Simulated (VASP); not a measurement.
Consider the following.

```xyz
3
Lattice="2.1285 3.6573 -0.0012 2.1285 -3.6573 0.0012 0.0000 -0.0008 -5.1873" Properties=species:S:1:pos:R:3 pbc="T T T"
Te     2.1285    -1.3520    -3.6848
Te     2.1285     1.3512    -1.5026
Au     0.0000     0.0000     0.0000
```

The numbers are results of PBE GGA, VASP's PBE PAW potentials (set 64) (plane waves; VASP 6.6.1), not measurements. Numerical set-up: 400 eV cut-off, Gaussian smearing of 0.050 eV, potentials Te Au.

Q: Give the energies of bands 3 to 14 at the high-symmetry points, in eV from the Fermi level.

A: 
```
band      Γ      C     Y2     M2      D      A     V2
----  -----  -----  -----  -----  -----  -----  -----
3     -6.23  -6.22  -6.50  -6.19  -5.61  -5.59  -5.92
4     -5.60  -5.50  -4.92  -5.24  -5.53  -5.31  -5.29
5     -5.47  -5.29  -4.70  -5.20  -5.20  -4.75  -5.03
6     -4.42  -4.61  -4.30  -4.94  -4.53  -4.44  -4.27
7     -4.41  -4.57  -4.29  -4.31  -4.48  -4.40  -4.10
8     -3.60  -4.27  -3.69  -4.27  -4.26  -2.25  -3.60
9     -0.96  -2.34  -3.62  -4.03  -4.10  -2.12  -3.43
10    -0.84  -1.44  -3.44  -1.61  -3.55  -1.77  -3.23
11     0.01  -1.36  -2.41  -1.23  -3.42  -1.39  -2.45
12     0.02  -1.27  -0.47  -1.07   1.95   1.10  -1.24
13     0.92  -0.97   1.63  -0.07   2.07   1.21   1.67
14     2.62   1.51   3.39   4.09   4.68   3.97   3.59
```

It has no gap at this level: it comes out as a metal or semimetal.

The compound is Te2Au in the sg12 structure. It was relaxed first. The electron count is odd and the run is not spin-polarised, which forces a metal.
